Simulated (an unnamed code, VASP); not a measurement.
# TiPd (Pd-Ti stack, (100) layers): VASP beside the unnamed code, part 2 of 2

Aim: how closely do two programs agree when they are given the same cell, functional and k mesh? The cell is taken from a series of runs on this material, whose earlier steps may have relaxed, scaled, displaced or heated it; both programs get it as it stands.

VASP 6.6.1 and the unnamed code.

So far: Set-up; the unnamed code: zone-centre phonons, LDA.

### 3. VASP: zone-centre phonons, LDA

Level of this step: LDA; plane waves and PAW (Pd, Ti_sv) (VASP).

The same cell, functional (in two slightly different forms), mesh and smearing now go to VASP, with its own data sets.

Lines of VASP's logs that name or quote its potential files are left out.

INCAR

```
SYSTEM = TiPd
PREC = Accurate
ENCUT = 500
EDIFF = 1E-08
NELM = 120
ISMEAR = 1
SIGMA = 0.2
LREAL = .FALSE.
ALGO = Normal
GGA = PW92
NBANDS = 17
LASPH = .TRUE.
LORBIT = 11
LWAVE = .FALSE.
LCHARG = .FALSE.
ISIF = 2
IBRION = 8
GGA_COMPAT = .FALSE.
NELMDL = -8
KPAR = 2
```

POSCAR

```
TiPd
1.0
    2.6316569374      0.0000000000      0.0000000000
    0.0000000000      2.6316569374      0.0000000000
    0.0000000000      0.0000000000     27.9332573082
Pd Ti
1 1
Direct
    0.0000000000      0.0000000000      0.1999681324
    0.5000000000      0.5000000000      0.2678122577
```

KPOINTS

```
Automatic mesh
0
Gamma
6 6 1
0 0 0
```

PAW data sets: Pd and Ti_sv (LDA family, release 64).

Command:

```sh
$ mpirun -np 2 vasp_std
```

Numbers of over 12 decimals in the logs are rounded to 6 here.

The log of the run:

```text
[banner, memory and clock lines left out]
running    2 mpi-ranks, on    1 nodes
 distrk:  each k-point on    1 cores,    2 groups
 distr:  one band on    1 cores,    1 groups

 POSCAR found type information on POSCAR PdTi
 POSCAR found :  2 types and       2 ions
|                                                                             |
|               ----> ADVICE to this user running VASP <----                  |
|                                                                             |
|     You enforced a specific xc type in the INCAR file but a different       |
|     [... a line on the potential file left out ...]
|     I HOPE YOU KNOW WHAT YOU ARE DOING!                                     |
|                                                                             |

 LDA part: xc-table for (Slater(with rela. corr.)+PW92), standard interpolation
 POSCAR, INCAR and KPOINTS ok, starting setup
 FFT: planning ... GRIDC
 FFT: planning ... GRID_SOFT
 FFT: planning ... GRID
 WAVECAR not read
 entering main loop
       N       E                     dE             d eps       ncg     rms          rms(c)
DAV:   1     0.137830668662E+03    0.13783E+03   -0.10640E+04   420   0.101E+03
DAV:   2    -0.112819025334E+01   -0.13896E+03   -0.13566E+03   450   0.254E+02
DAV:   3    -0.150102983527E+02   -0.13882E+02   -0.13777E+02   617   0.703E+01
DAV:   4    -0.155153178465E+02   -0.50502E+00   -0.50231E+00   393   0.131E+01
DAV:   5    -0.155377424267E+02   -0.22425E-01   -0.22377E-01   506   0.234E+00
DAV:   6    -0.155378793290E+02   -0.13690E-03   -0.13690E-03   403   0.212E-01
DAV:   7    -0.155378842024E+02   -0.48734E-05   -0.48736E-05   532   0.345E-02
DAV:   8    -0.155378842350E+02   -0.32598E-07   -0.32154E-07   395   0.303E-03    0.110E+01
DAV:   9    -0.142625163621E+02    0.12754E+01   -0.62428E+00   396   0.233E+01    0.513E+00
DAV:  10    -0.150504573230E+02   -0.78794E+00   -0.12371E+01   421   0.252E+01    0.676E+00
DAV:  11    -0.139216513361E+02    0.11288E+01   -0.51936E+00   444   0.139E+01    0.115E+00
DAV:  12    -0.139060640132E+02    0.15587E-01   -0.21118E-01   389   0.349E+00    0.766E-01
DAV:  13    -0.139035911691E+02    0.24728E-02   -0.25258E-02   414   0.113E+00    0.499E-01
DAV:  14    -0.138989579209E+02    0.46332E-02   -0.16705E-02   405   0.894E-01    0.153E-01
[...]
DAV:  24    -0.138999525682E+02   -0.14282E-04   -0.96027E-07   385   0.216E-03    0.573E-04
DAV:  25    -0.138999606994E+02   -0.81312E-05   -0.52336E-07   362   0.179E-03    0.267E-04
DAV:  26    -0.138999617598E+02   -0.10604E-05   -0.16308E-08   334   0.485E-04    0.189E-04
DAV:  27    -0.138999628171E+02   -0.10573E-05   -0.37148E-08   295   0.655E-04    0.645E-05
DAV:  28    -0.138999629199E+02   -0.10287E-06   -0.20180E-09   284   0.199E-04    0.418E-05
DAV:  29    -0.138999630046E+02   -0.84718E-07   -0.11671E-09   255   0.992E-05    0.118E-05
DAV:  30    -0.138999630201E+02   -0.15473E-07   -0.21298E-10   248   0.475E-05    0.425E-06
DAV:  31    -0.138999630249E+02   -0.47603E-08   -0.20120E-11   197   0.302E-05
   1 F= -.13899963E+02 E0= -.13900160E+02  d E =0.589687E-03
 Linear response reoptimize wavefunctions to high precision
DAV:   1    -0.138999630261E+02   -0.11864E-08    0.14083E-11   271   0.194E-05
DAV:   2    -0.138999630261E+02   -0.74579E-10    0.55067E-11   184   0.808E-06
 Linear response DOF=           4
 Linear response progress:
  Degree of freedom:   1/  4
       N       E                     dE             d eps       ncg     rms          rms(c)
RMM:   1    -0.241253220758E+00   -0.24125E+00   -0.22606E-01  1109   0.289E+00
RMM:   2    -0.241945431066E+00   -0.69221E-03   -0.20265E-02  1050   0.735E-01    0.103E-01
RMM:   3    -0.241778632063E+00    0.16680E-03   -0.84392E-04  1071   0.165E-01    0.630E-02
RMM:   4    -0.241725384838E+00    0.53247E-04   -0.45408E-04  1035   0.108E-01    0.133E-02
RMM:   5    -0.241716962251E+00    0.84226E-05   -0.51104E-05  1121   0.343E-02    0.899E-03
RMM:   6    -0.241693828069E+00    0.23134E-04   -0.15294E-05  1112   0.177E-02    0.685E-03
RMM:   7    -0.241670835808E+00    0.22992E-04   -0.42120E-06  1049   0.122E-02    0.119E-03
RMM:   8    -0.241669901731E+00    0.93408E-06   -0.80588E-07  1198   0.448E-03    0.539E-04
RMM:   9    -0.241670210089E+00   -0.30836E-06   -0.35544E-07  1197   0.197E-03    0.189E-04
RMM:  10    -0.241670193612E+00    0.16477E-07   -0.55629E-08  1284   0.897E-04    0.102E-04
RMM:  11    -0.241669970383E+00    0.22323E-06   -0.16354E-08  1276   0.366E-04    0.333E-05
RMM:  12    -0.241669907788E+00    0.62594E-07   -0.11102E-08  1300   0.158E-04    0.112E-05
RMM:  13    -0.241669910147E+00   -0.23589E-08   -0.36030E-09  1287   0.711E-05    0.445E-06
 first order change of Fermi-energy  -0.17676E-02
 force on displaced ion       1 direction 1 :  -1.662   0.000  -0.003
 Linear response progress:
  Degree of freedom:   2/  4
       N       E                     dE             d eps       ncg     rms          rms(c)
RMM:   1    -0.304822560708E+00   -0.30482E+00   -0.22137E-01   689   0.324E+00
RMM:   2    -0.306300202114E+00   -0.14776E-02   -0.19388E-02   640   0.740E-01    0.223E-01
RMM:   3    -0.308208062235E+00   -0.19079E-02   -0.55952E-03   594   0.518E-01    0.312E-01
RMM:   4    -0.305990671138E+00    0.22174E-02   -0.20630E-03   575   0.362E-01    0.843E-02
RMM:   5    -0.306361935410E+00   -0.37126E-03   -0.55894E-04   609   0.146E-01    0.219E-02
RMM:   6    -0.306358481550E+00    0.34539E-05   -0.10459E-04   690   0.532E-02    0.159E-02
RMM:   7    -0.306307107836E+00    0.51374E-04   -0.28148E-05   679   0.244E-02    0.966E-03
RMM:   8    -0.306243958134E+00    0.63150E-04   -0.76286E-06   602   0.210E-02    0.403E-03
RMM:   9    -0.306272131195E+00   -0.28173E-04   -0.17787E-06   620   0.855E-03    0.138E-03
RMM:  10    -0.306278029887E+00   -0.58987E-05   -0.60612E-07   706   0.376E-03    0.859E-04
RMM:  11    -0.306277836004E+00    0.19388E-06   -0.74682E-08   684   0.199E-03    0.225E-04
RMM:  12    -0.306281292571E+00   -0.34566E-05    0.60548E-07   680   0.101E-03    0.138E-04
RMM:  13    -0.306283766844E+00   -0.24743E-05    0.12246E-07   704   0.666E-04    0.258E-04
RMM:  14    -0.306285095038E+00   -0.13282E-05    0.69771E-08   680   0.457E-04    0.877E-05
RMM:  15    -0.306285043129E+00    0.51910E-07   -0.41873E-08   709   0.252E-04    0.375E-05
RMM:  16    -0.306284983539E+00    0.59589E-07    0.10611E-07   729   0.153E-04    0.173E-05
RMM:  17    -0.306284975051E+00    0.84878E-08    0.32779E-08   708   0.976E-05    0.234E-05
 first order change of Fermi-energy   0.27763E-01
 force on displaced ion       1 direction 3 :   0.000   0.000  -7.825
 Linear response progress:
  Degree of freedom:   3/  4
       N       E                     dE             d eps       ncg     rms          rms(c)
RMM:   1    -0.459053197988E+00   -0.45905E+00    0.46123E+01   563   0.142E+02
RMM:   2    -0.439198001120E+00    0.19855E-01   -0.27877E-01   918   0.400E+00    0.259E-01
RMM:   3    -0.437614481568E+00    0.15835E-02   -0.20008E-02   986   0.908E-01    0.120E-01
RMM:   4    -0.438246974433E+00   -0.63249E-03   -0.95626E-03  1121   0.422E-01    0.165E-02
RMM:   5    -0.439099663778E+00   -0.85269E-03   -0.10745E-03  1180   0.147E-01    0.102E-02
RMM:   6    -0.439536421390E+00   -0.43676E-03   -0.21332E-04  1174   0.554E-02    0.704E-03
RMM:   7    -0.439642819422E+00   -0.10640E-03   -0.25390E-05  1144   0.224E-02    0.481E-03
RMM:   8    -0.439933578188E+00   -0.29076E-03   -0.47340E-06  1036   0.153E-02    0.354E-03
RMM:   9    -0.439868281314E+00    0.65297E-04   -0.13498E-06  1109   0.630E-03    0.102E-03
RMM:  10    -0.439827692997E+00    0.40588E-04   -0.60783E-08  1160   0.336E-03    0.416E-04
RMM:  11    -0.439836484086E+00   -0.87911E-05   -0.37179E-08  1208   0.112E-03    0.122E-04
RMM:  12    -0.439840904081E+00   -0.44200E-05   -0.33645E-07  1223   0.544E-04    0.216E-05
RMM:  13    -0.439841211247E+00   -0.30717E-06   -0.18465E-08  1298   0.262E-04    0.141E-05
RMM:  14    -0.439841223784E+00   -0.12537E-07   -0.58968E-08  1315   0.143E-04    0.473E-06
RMM:  15    -0.439841120072E+00    0.10371E-06   -0.51039E-08  1306   0.768E-05    0.193E-06
RMM:  16    -0.439841164476E+00   -0.44404E-07   -0.52282E-08  1259   0.471E-05    0.163E-06
RMM:  17    -0.439841245208E+00   -0.80731E-07   -0.27859E-08  1170   0.334E-05    0.337E-07
RMM:  18    -0.439841233163E+00    0.12044E-07   -0.22036E-08  1047   0.231E-05    0.460E-07
RMM:  19    -0.439841266759E+00   -0.33596E-07   -0.16451E-08   986   0.185E-05    0.506E-07
RMM:  20    -0.439841252946E+00    0.13813E-07   -0.14491E-08   743   0.150E-05    0.829E-08
 first order change of Fermi-energy  -0.10616E-02
 force on displaced ion       2 direction 1 :  -1.628   0.000  -0.004
 Linear response progress:
  Degree of freedom:   4/  4
       N       E                     dE             d eps       ncg     rms          rms(c)
RMM:   1    -0.951772670859E+00   -0.95177E+00    0.21250E+01   352   0.132E+02
RMM:   2    -0.918070767874E+00    0.33702E-01   -0.22645E-01   549   0.367E+00    0.305E-01
RMM:   3    -0.917440356683E+00    0.63041E-03   -0.25180E-02   600   0.101E+00    0.155E-01
RMM:   4    -0.920608004045E+00   -0.31676E-02   -0.17577E-02   626   0.531E-01    0.133E-01
RMM:   5    -0.920520222768E+00    0.87781E-04   -0.11017E-03   595   0.249E-01    0.344E-02
RMM:   6    -0.921776916878E+00   -0.12567E-02   -0.23011E-04   666   0.915E-02    0.166E-02
RMM:   7    -0.922598481369E+00   -0.82156E-03   -0.61286E-05   677   0.432E-02    0.632E-03
RMM:   8    -0.922540847812E+00    0.57634E-04   -0.83915E-06   699   0.178E-02    0.277E-03
RMM:   9    -0.922629870265E+00   -0.89022E-04   -0.37589E-06   678   0.858E-03    0.130E-03
RMM:  10    -0.922678472244E+00   -0.48602E-04   -0.11229E-06   649   0.400E-03    0.669E-04
RMM:  11    -0.922669604689E+00    0.88676E-05   -0.10542E-06   702   0.207E-03    0.238E-04
RMM:  12    -0.922658154429E+00    0.11450E-04   -0.96541E-07   713   0.126E-03    0.178E-04
RMM:  13    -0.922654215470E+00    0.39390E-05   -0.84403E-07   678   0.968E-04    0.101E-04
RMM:  14    -0.922650901667E+00    0.33138E-05   -0.64864E-07   711   0.681E-04    0.778E-05
RMM:  15    -0.922650669145E+00    0.23252E-06   -0.43899E-07   698   0.484E-04    0.274E-05
RMM:  16    -0.922651351249E+00   -0.68210E-06   -0.38791E-07   708   0.372E-04    0.245E-05
RMM:  17    -0.922650344438E+00    0.10068E-05   -0.34467E-07   705   0.275E-04    0.156E-05
RMM:  18    -0.922650450618E+00   -0.10618E-06   -0.30085E-07   726   0.213E-04    0.668E-06
RMM:  19    -0.922650306263E+00    0.14436E-06   -0.18297E-07   711   0.157E-04    0.574E-06
RMM:  20    -0.922650448022E+00   -0.14176E-06   -0.18977E-07   721   0.126E-04    0.419E-06
RMM:  21    -0.922650389076E+00    0.58946E-07   -0.12464E-07   717   0.992E-05    0.178E-06
RMM:  22    -0.922650441165E+00   -0.52089E-07   -0.11798E-07   721   0.763E-05    0.187E-06
RMM:  23    -0.922650431381E+00    0.97838E-08   -0.99393E-08   727   0.613E-05    0.272E-06
 first order change of Fermi-energy  -0.27330E-01
 force on displaced ion       2 direction 3 :  -0.000   0.000  -7.849
 Linear response finished
```

OUTCAR, selected parts (step 3):

```text
ion  position               nearest neighbor table
   1  0.000  0.000  0.200-   2 2.66   2 2.66   2 2.66   2 2.66
   2  0.500  0.500  0.268-   1 2.66   1 2.66   1 2.66   1 2.66

  LATTYP: Found a simple tetragonal cell.
 ALAT       =     2.6316569374
 C/A-ratio  =    10.6143232088

 Subroutine GETGRP returns: Found  8 space group operations
 (whereof  8 operations were pure point group operations)

The static configuration has the point symmetry C_4v.

 Found     10 irreducible k-points:

   k-points           NKPTS =     10   k-points in BZ     NKDIM =     10   number of bands    NBANDS=     17

   dimension x,y,z NGX =    20 NGY =   20 NGZ =  210
   dimension x,y,z NGXF=    40 NGYF=   40 NGZF=  420

   ENCUT  =  500.0 eV  36.75 Ry    6.06 a.u.   4.80  4.80 50.93*2*pi/ulx,y,z

   NELECT =      22.0000    total number of electrons

 k-points in reciprocal lattice and weights: Automatic mesh
   0.00000000  0.00000000  0.00000000       0.028
   0.16666667  0.00000000  0.00000000       0.111
   0.33333333  0.00000000  0.00000000       0.111
   0.50000000  0.00000000  0.00000000       0.056
   0.16666667  0.16666667  0.00000000       0.111
   0.33333333  0.16666667  0.00000000       0.222
   0.50000000  0.16666667  0.00000000       0.111
   0.33333333  0.33333333  0.00000000       0.111
   0.50000000  0.33333333  0.00000000       0.111
   0.50000000  0.50000000  0.00000000       0.028

 average (electrostatic) potential at core
       1 -83.1982       2 -83.1202

  Total       -0.0932777     -0.0932777     -0.1736989      0.0000000      0.0000000      0.0000000
  in kB       -0.7725173     -0.7725173     -1.4385587      0.0000000      0.0000000      0.0000000
  external PRESSURE =      -0.9945311 kB  Pullay stress =       0.0000000 kB

  energy-cutoff  :      500.00
  volume of cell :      193.46
      direct lattice vectors                 reciprocal lattice vectors
     2.631656937  0.000000000  0.000000000     0.379988739  0.000000000  0.000000000
     0.000000000  2.631656937  0.000000000     0.000000000  0.379988739  0.000000000
     0.000000000  0.000000000 27.933257308     0.000000000  0.000000000  0.035799620

 POSITION                                       TOTAL-FORCE (eV/Angst)
 -----------------------------------------------------------------------------------
      0.00000      0.00000      5.58576         0.000000     -0.000000      0.083701
      1.31583      1.31583      7.48087         0.000000      0.000000     -0.083701
 -----------------------------------------------------------------------------------
    total drift:                                0.000000      0.000000      0.000044

 Eigenvectors and eigenvalues of the dynamical matrix
 ----------------------------------------------------

   1 f  =    7.618096 THz    47.865910 2PiTHz  254.112336 cm-1    31.505900 meV
             X         Y         Z           dx          dy          dz
      0.000000  0.000000  5.585761     0.000000   -0.000000   -0.556467
      1.315828  1.315828  7.480869    -0.000000    0.000000    0.830870

   2 f  =    3.482120 THz    21.878803 2PiTHz  116.151006 cm-1    14.400883 meV
             X         Y         Z           dx          dy          dz
      0.000000  0.000000  5.585761     0.560996    0.000000   -0.000000
      1.315828  1.315828  7.480869    -0.827818   -0.000000   -0.000000

   3 f  =    3.482120 THz    21.878803 2PiTHz  116.151006 cm-1    14.400883 meV
             X         Y         Z           dx          dy          dz
      0.000000  0.000000  5.585761    -0.000000    0.560996    0.000000
      1.315828  1.315828  7.480869     0.000000   -0.827818    0.000000

   4 f/i=    0.005343 THz     0.033571 2PiTHz    0.178223 cm-1     0.022097 meV
             X         Y         Z           dx          dy          dz
      0.000000  0.000000  5.585761     0.000000   -0.000000    0.830870
      1.315828  1.315828  7.480869    -0.000000   -0.000000    0.556467

   5 f/i=    0.016573 THz     0.104131 2PiTHz    0.552812 cm-1     0.068540 meV
             X         Y         Z           dx          dy          dz
      0.000000  0.000000  5.585761     0.060614    0.825596    0.000000
      1.315828  1.315828  7.480869     0.041077    0.559490    0.000000

   6 f/i=    0.016573 THz     0.104131 2PiTHz    0.552812 cm-1     0.068540 meV
             X         Y         Z           dx          dy          dz
      0.000000  0.000000  5.585761    -0.825596    0.060614    0.000000
      1.315828  1.315828  7.480869    -0.559490    0.041077    0.000000

 ELASTIC MODULI CONTR FROM IONIC RELAXATION (kBar)
 Direction    XX          YY          ZZ          XY          YZ          ZX
 --------------------------------------------------------------------------------
 XX         -61.4227    -61.4227   -120.4335      0.0000     -0.0000     -0.0000
 YY         -61.4227    -61.4227   -120.4335      0.0000     -0.0000     -0.0000
 ZZ        -120.4335   -120.4335   -236.1380      0.0000     -0.0000     -0.0000
 XY           0.0000      0.0000      0.0000      0.0000      0.0000      0.0000
 YZ          -0.0000     -0.0000     -0.0000      0.0000    -42.2369     -0.0000
 ZX          -0.0000     -0.0000     -0.0000      0.0000     -0.0000    -49.0801
 --------------------------------------------------------------------------------
```

### 4. Side by side

Known differences besides the potentials themselves: the unnamed code cuts the interaction across the vacuum, VASP repeats the sheet without a dipole correction; VASP's run holds the zone centre alone; the data sets hold 30 valence electrons in the unnamed code (on its PAW soft_1 files) and 22 in VASP; the cutoff is 420 eV in the unnamed code and 500 eV in VASP; VASP's log shows a relativistic correction to its local exchange, the unnamed code's none. Total energies have different zeros and are not compared.

Compared:

| quantity | unnamed code | VASP | difference |
| --- | --- | --- | --- |
| optical mode 1 to 2 (cm⁻¹) | 116.2 | 116.2 | +0.02 % |
| optical mode 3 (cm⁻¹) | 253.6 | 254.1 | -0.19 % |

Modes are paired by rising frequency, not by their patterns, so a pair may set unlike modes beside each other; they are those without the splitting of longitudinal modes. Where the cell holds vacuum, a pressure given here is an average over it and none of the material.

### 5. Results

| Item | Value |
| --- | --- |
| r.m.s. difference of the optical zone-centre modes, each program's sorted by frequency (zone-centre phonons, LDA) | 0.28 cm⁻¹ |

What this shows: The r.m.s. difference of the optical zone-centre modes, each program's sorted by frequency is 0.28 cm⁻¹ (zone-centre phonons, LDA). The data sets hold unlike numbers of valence electrons (30 in the unnamed code and 22 in VASP), so part of the differences may come from the potentials. Such differences can come from data sets, numerical settings and the points named under the comparisons, not from the functional's error against experiment.

[Lines on the potential files, build, host, timing and source positions are cut from VASP's logs without a mark.]

[Logs are printed without paths, hosts, clocks, repeated set-up lines and the standing remarks that a program may print on its own settings, such as how far it seeks lower states.]

[Hosts, paths, dates, database ids (printed as entryN), source tags and the programs' standing remarks are cut or masked in the printed files.]

[VASP runs that did not converge can be left out without a line of their own.]
